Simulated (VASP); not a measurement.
These are r2SCAN meta-GGA, VASP's PBE PAW potentials (set 64) (plane waves; VASP) values and carry that method's errors.

VASP ran on this input.

**KPOINTS**
```
Automatic mesh
0
Gamma
 15 15 15
```

**KPOINTS_OPT**
```
k-points along high-symmetry lines
10
Line-mode
Reciprocal
  0.000000   0.000000   0.000000 ! GAMMA
  0.500000   0.000000   0.500000 ! X

  0.500000   0.000000   0.500000 ! X
  0.625000   0.250000   0.625000 ! U

  0.375000   0.375000   0.750000 ! K
  0.000000   0.000000   0.000000 ! GAMMA

  0.000000   0.000000   0.000000 ! GAMMA
  0.500000   0.500000   0.500000 ! L

  0.500000   0.500000   0.500000 ! L
  0.500000   0.250000   0.750000 ! W

  0.500000   0.250000   0.750000 ! W
  0.500000   0.000000   0.500000 ! X
```

**INCAR**
```
! general
SYSTEM  = ZrN
PREC    = Accurate
ENCUT   = 520   ! plane-wave cut-off (eV)
LREAL   = .False.   ! projection in real space or not
LASPH   = .True.   ! aspherical one-centre terms

! electronic loop
EDIFF   = 1E-7
NELM    = 100   ! most electronic steps
ALGO    = Normal   ! blocked Davidson
LMAXMIX = 4   ! l cut-off of mixed one-centre charges
LMIXTAU = .True.

! smearing
ISMEAR  = -5

! functional
METAGGA = R2SCAN

! ions
ISIF    = 2   ! forces and stress, cell fixed

! output
LWAVE   = .False.
LCHARG  = .False.
LORBIT  = 11   ! lm-projected
NEDOS   = 601
```

**POSCAR**
```
ZrN
1
    0.0000000000     2.2935714512     2.2935714512
    2.2935714512     0.0000000000     2.2935714512
    2.2935714512     2.2935714512    -0.0000000000
Zr N
1 1
Direct
  0.0000000000   0.0000000000   0.0000000000
  0.5000000000   0.5000000000   0.5000000000
```

POTCAR, in this order: Zr_sv N (PBE.64 set). Program: vasp_std.

**Question.** Estimate the energy per atom (σ→0), band gap (over mesh and band path).

**Answer.** 
```yaml
energy per atom (σ→0): -17.919 eV/atom
band gap (over mesh and band path): none (metal, semimetal or under 0.01 eV)
```

**OSZICAR**
```
...
DAV:  25    -0.358384480866E+02    0.26228E-05   -0.28990E-06  3976   0.166E-02    0.216E-02
DAV:  26    -0.358384452999E+02    0.27868E-05   -0.31234E-06  4024   0.160E-02    0.941E-03
DAV:  27    -0.358384450300E+02    0.26987E-06   -0.73737E-07  3904   0.812E-03    0.384E-03
DAV:  28    -0.358384448184E+02    0.21159E-06   -0.61353E-08  1456   0.288E-03    0.217E-03
DAV:  29    -0.358384452608E+02   -0.44237E-06   -0.10799E-07  1452   0.371E-03    0.321E-04
DAV:  30    -0.358384451835E+02    0.77263E-07   -0.24930E-08  1452   0.190E-03
   1 F= -.35838445E+02 E0= -.35838445E+02  d E =0.000000E+00
       N       E                     dE             ncg
```

The compound is ZrN in the rock salt structure. It was relaxed first. The electron count is odd and the run is not spin-polarised, which forces a metal.
